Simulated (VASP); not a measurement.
Computed with PBE0 hybrid, VASP's PBE PAW potentials (set 64) (plane waves; VASP 6.6.1).

Input for VASP

### KPOINTS
```
Automatic mesh
0
Gamma
4 4 1
0 0 0
```

### POSCAR
```
ZrS2
1
    3.5811290000     0.0000000000     0.0000000000
   -1.7905650000     3.1013490000     0.0000000000
    0.0000000000     0.0000000000    16.9473320000
Zr S
1 2
Direct
  0.0000000000   0.0000000000   0.5000000000
  0.3333330000   0.6666670000   0.5869560000
  0.6666670000   0.3333330000   0.4130440000
```

**INCAR**
```
SYSTEM = ZrS2
PREC = Accurate; ENCUT = 300; LREAL = .False.
LASPH = .True.; ISYM = 3
EDIFF = 1E-6; NELM = 100; ALGO = Normal
LMAXMIX = 4
ISMEAR = -1; SIGMA = 0.1
GGA = PE; LHFCALC = .True.; AEXX = 0.25
HFRCUT = -1; PRECFOCK = Fast
ISIF = 2
LWAVE = .False.; LCHARG = .False.
```

POTCAR, in this order: Zr_sv S (PBE.64 set). Program: vasp_std.

What VASP printed:

**OSZICAR**
```
       N       E                     dE             d eps       ncg     rms          rms(c)
DAV:   1    -0.922183556366E+03   -0.92218E+03   -0.96292E+03   176   0.792E+02
DAV:   2    -0.105590531524E+04   -0.13372E+03   -0.13197E+03   168   0.224E+02
DAV:   3    -0.106955099006E+04   -0.13646E+02   -0.13622E+02   240   0.611E+01
DAV:   4    -0.106983305000E+04   -0.28206E+00   -0.28201E+00   168   0.940E+00
DAV:   5    -0.302121235575E+02    0.10396E+04   -0.52045E+00   184   0.212E+01    0.191E+01
DAV:   6    -0.272821354937E+02    0.29300E+01   -0.69057E+00   136   0.173E+01    0.113E+01
DAV:   7    -0.274086179869E+02   -0.12648E+00   -0.27626E+00   176   0.856E+00    0.727E+00
DAV:   8    -0.274402943032E+02   -0.31676E-01   -0.25462E-01   184   0.287E+00    0.392E+00
DAV:   9    -0.274135514094E+02    0.26743E-01   -0.10427E-01   160   0.190E+00    0.182E+00
DAV:  10    -0.274158173857E+02   -0.22660E-02   -0.27992E-02   168   0.911E-01    0.958E-01
DAV:  11    -0.274141915189E+02    0.16259E-02   -0.10154E-03   184   0.281E-01    0.569E-01
DAV:  12    -0.274130576215E+02    0.11339E-02   -0.14896E-03   160   0.246E-01    0.321E-01
DAV:  13    -0.274125672694E+02    0.49035E-03   -0.41089E-04   168   0.125E-01    0.151E-01
DAV:  14    -0.274121712924E+02    0.39598E-03   -0.98875E-05   168   0.639E-02    0.790E-02
DAV:  15    -0.274119104878E+02    0.26080E-03   -0.87283E-05   168   0.486E-02    0.486E-02
DAV:  16    -0.274117415440E+02    0.16894E-03   -0.39027E-05   168   0.295E-02    0.366E-02
DAV:  17    -0.274116279976E+02    0.11355E-03   -0.18995E-05   176   0.197E-02    0.281E-02
DAV:  18    -0.274115522718E+02    0.75726E-04   -0.12637E-05   168   0.146E-02    0.228E-02
DAV:  19    -0.274115032064E+02    0.49065E-04   -0.92613E-06   176   0.115E-02    0.194E-02
DAV:  20    -0.274114738214E+02    0.29385E-04   -0.71294E-06   168   0.975E-03    0.171E-02
DAV:  21    -0.274114592177E+02    0.14604E-04   -0.54600E-06   176   0.847E-03    0.152E-02
DAV:  22    -0.274114557197E+02    0.34980E-05   -0.41815E-06   176   0.739E-03    0.138E-02
DAV:  23    -0.274114606095E+02   -0.48898E-05   -0.32367E-06   168   0.648E-03    0.126E-02
DAV:  24    -0.274114718476E+02   -0.11238E-04   -0.26207E-06   168   0.580E-03    0.116E-02
DAV:  25    -0.274114878238E+02   -0.15976E-04   -0.21037E-06   160   0.523E-03    0.108E-02
DAV:  26    -0.274115071740E+02   -0.19350E-04   -0.17551E-06   152   0.481E-03    0.101E-02
DAV:  27    -0.274115288326E+02   -0.21659E-04   -0.15273E-06   160   0.444E-03    0.946E-03
DAV:  28    -0.274115520447E+02   -0.23212E-04   -0.12735E-06   152   0.410E-03    0.886E-03
DAV:  29    -0.274115762439E+02   -0.24199E-04   -0.11219E-06   152   0.381E-03    0.834E-03
DAV:  30    -0.274116010329E+02   -0.24789E-04   -0.95491E-07   152   0.352E-03    0.786E-03
DAV:  31    -0.274116260178E+02   -0.24985E-04   -0.82304E-07   144   0.327E-03    0.741E-03
DAV:  32    -0.274116508549E+02   -0.24837E-04   -0.70941E-07   152   0.302E-03    0.699E-03
DAV:  33    -0.274116752866E+02   -0.24432E-04   -0.61527E-07   144   0.279E-03    0.659E-03
DAV:  34    -0.274116991542E+02   -0.23868E-04   -0.53385E-07   152   0.258E-03    0.623E-03
DAV:  35    -0.274117223899E+02   -0.23236E-04   -0.46728E-07   144   0.240E-03    0.588E-03
DAV:  36    -0.274117449646E+02   -0.22575E-04   -0.40917E-07   136   0.224E-03    0.555E-03
DAV:  37    -0.274117668447E+02   -0.21880E-04   -0.36346E-07   136   0.211E-03    0.524E-03
DAV:  38    -0.274117879704E+02   -0.21126E-04   -0.31969E-07   136   0.198E-03    0.496E-03
DAV:  39    -0.274118082729E+02   -0.20303E-04   -0.27885E-07   128   0.185E-03    0.467E-03
DAV:  40    -0.274118276910E+02   -0.19418E-04   -0.26243E-07   136   0.175E-03    0.443E-03
DAV:  41    -0.274118461817E+02   -0.18491E-04   -0.21930E-07   120   0.163E-03    0.417E-03
DAV:  42    -0.274118636939E+02   -0.17512E-04   -0.20354E-07   136   0.153E-03    0.396E-03
DAV:  43    -0.274118802219E+02   -0.16528E-04   -0.17094E-07   128   0.143E-03    0.373E-03
DAV:  44    -0.274118957790E+02   -0.15557E-04   -0.16016E-07   136   0.135E-03    0.353E-03
DAV:  45    -0.274119104001E+02   -0.14621E-04   -0.13451E-07   120   0.127E-03    0.333E-03
DAV:  46    -0.274119241072E+02   -0.13707E-04   -0.12475E-07   128   0.120E-03    0.315E-03
DAV:  47    -0.274119369364E+02   -0.12829E-04   -0.10826E-07   128   0.113E-03    0.298E-03
DAV:  48    -0.274119489214E+02   -0.11985E-04   -0.98697E-08   112   0.107E-03    0.282E-03
DAV:  49    -0.274119600937E+02   -0.11172E-04   -0.85170E-08   104   0.100E-03    0.266E-03
DAV:  50    -0.274119704785E+02   -0.10385E-04   -0.78422E-08   104   0.955E-04    0.251E-03
DAV:  51    -0.274119801045E+02   -0.96259E-05   -0.68623E-08   104   0.900E-04    0.238E-03
DAV:  52    -0.274119890007E+02   -0.88962E-05   -0.61723E-08   104   0.852E-04    0.225E-03
DAV:  53    -0.274119972112E+02   -0.82105E-05   -0.54987E-08   104   0.808E-04    0.212E-03
DAV:  54    -0.274120047905E+02   -0.75793E-05   -0.49862E-08   104   0.770E-04    0.201E-03
DAV:  55    -0.274120117870E+02   -0.69965E-05   -0.45119E-08   104   0.735E-04    0.190E-03
DAV:  56    -0.274120182416E+02   -0.64546E-05   -0.40963E-08   104   0.700E-04    0.179E-03
DAV:  57    -0.274120241873E+02   -0.59457E-05   -0.36407E-08    88   0.666E-04    0.169E-03
DAV:  58    -0.274120296568E+02   -0.54696E-05   -0.35109E-08   104   0.637E-04    0.160E-03
DAV:  59    -0.274120346875E+02   -0.50307E-05   -0.29757E-08    88   0.602E-04    0.151E-03
DAV:  60    -0.274120393143E+02   -0.46268E-05   -0.28199E-08   104   0.572E-04    0.143E-03
DAV:  61    -0.274120435780E+02   -0.42637E-05   -0.23913E-08    88   0.541E-04    0.135E-03
DAV:  62    -0.274120475180E+02   -0.39400E-05   -0.22620E-08   104   0.512E-04    0.128E-03
DAV:  63    -0.274120511727E+02   -0.36548E-05   -0.19168E-08    88   0.481E-04    0.121E-03
DAV:  64    -0.274120545708E+02   -0.33981E-05   -0.18127E-08   104   0.457E-04    0.114E-03
DAV:  65    -0.274120577363E+02   -0.31655E-05   -0.15351E-08    80   0.431E-04    0.108E-03
DAV:  66    -0.274120606864E+02   -0.29501E-05   -0.14531E-08    96   0.410E-04    0.102E-03
DAV:  67    -0.274120634370E+02   -0.27506E-05   -0.12325E-08    80   0.386E-04    0.965E-04
DAV:  68    -0.274120660027E+02   -0.25657E-05   -0.11649E-08    96   0.367E-04    0.914E-04
DAV:  69    -0.274120683966E+02   -0.23939E-05   -0.99000E-09    80   0.346E-04    0.863E-04
DAV:  70    -0.274120706315E+02   -0.22349E-05   -0.93331E-09    96   0.329E-04    0.816E-04
DAV:  71    -0.274120727203E+02   -0.20888E-05   -0.79673E-09    80   0.310E-04    0.771E-04
DAV:  72    -0.274120746749E+02   -0.19546E-05   -0.74777E-09    96   0.296E-04    0.729E-04
DAV:  73    -0.274120765070E+02   -0.18322E-05   -0.63845E-09    80   0.279E-04    0.689E-04
DAV:  74    -0.274120782271E+02   -0.17201E-05   -0.60342E-09    96   0.265E-04    0.652E-04
DAV:  75    -0.274120798442E+02   -0.16171E-05   -0.51596E-09    80   0.250E-04    0.616E-04
DAV:  76    -0.274120813652E+02   -0.15210E-05   -0.48667E-09    96   0.239E-04    0.582E-04
DAV:  77    -0.274120827957E+02   -0.14306E-05   -0.41594E-09    80   0.225E-04    0.550E-04
DAV:  78    -0.274120841411E+02   -0.13454E-05   -0.39273E-09    96   0.215E-04    0.520E-04
DAV:  79    -0.274120854067E+02   -0.12656E-05   -0.33533E-09    80   0.203E-04    0.492E-04
DAV:  80    -0.274120865968E+02   -0.11901E-05   -0.32011E-09    96   0.193E-04    0.465E-04
DAV:  81    -0.274120877162E+02   -0.11194E-05   -0.27432E-09    80   0.182E-04    0.439E-04
DAV:  82    -0.274120887680E+02   -0.10518E-05   -0.25950E-09    96   0.174E-04    0.416E-04
DAV:  83    -0.274120897558E+02   -0.98782E-06   -0.21958E-09    80   0.164E-04
   1 F= -.27412090E+02 E0= -.27412088E+02  d E =-.409184E-05
```

OUTCAR:
```
------------------------ aborting loop because EDIFF is reached ----------------------------------------
  FORCE on cell =-STRESS in cart. coord.  units (eV):
  Direction    XX          YY          ZZ          XY          YZ          ZX
  --------------------------------------------------------------------------------------
  Total        2.0747085      2.0747089     -0.0590310     -0.0000003      0.0000000      0.0000000
  in kB       17.6602041     17.6602076     -0.5024803     -0.0000028      0.0000000      0.0000000
  external PRESSURE =      11.6059771 kB  Pullay stress =       0.0000000 kB
  volume of cell :      188.22
      direct lattice vectors                 reciprocal lattice vectors
     3.581129000  0.000000000  0.000000000     0.279241546  0.161220211  0.000000000
    -1.790565000  3.101349000  0.000000000     0.000000000  0.322440332  0.000000000
     0.000000000  0.000000000 16.947332000     0.000000000  0.000000000  0.059006338
 POSITION                                       TOTAL-FORCE (eV/Angst)
 -----------------------------------------------------------------------------------
      0.00000      0.00000      8.47367         0.000000      0.000000      0.000000
     -0.00000      2.06757      9.94734        -0.000000      0.000000      0.046882
      1.79057      1.03378      6.99999         0.000000     -0.000000     -0.046882
 -----------------------------------------------------------------------------------
    total drift:                               -0.000000      0.000000     -0.000001
  FREE ENERGIE OF THE ION-ELECTRON SYSTEM (eV)
  ---------------------------------------------------
  free  energy   TOTEN  =       -27.4120897558 eV

  energy  without entropy=      -27.4120856639  energy(sigma->0) =      -27.41208771

  exchange ACFDT corr.  =         0.00000000  see jH, gK, PRB 81, 115126
```
(Selected blocks of OUTCAR.)

At this cut-off the stress carries a Pulay error, which pulls relaxed volumes low. The cell holds a wide vacuum, so values per volume refer to the whole cell.

The cell is a sheet with vacuum, built from a generated structure.
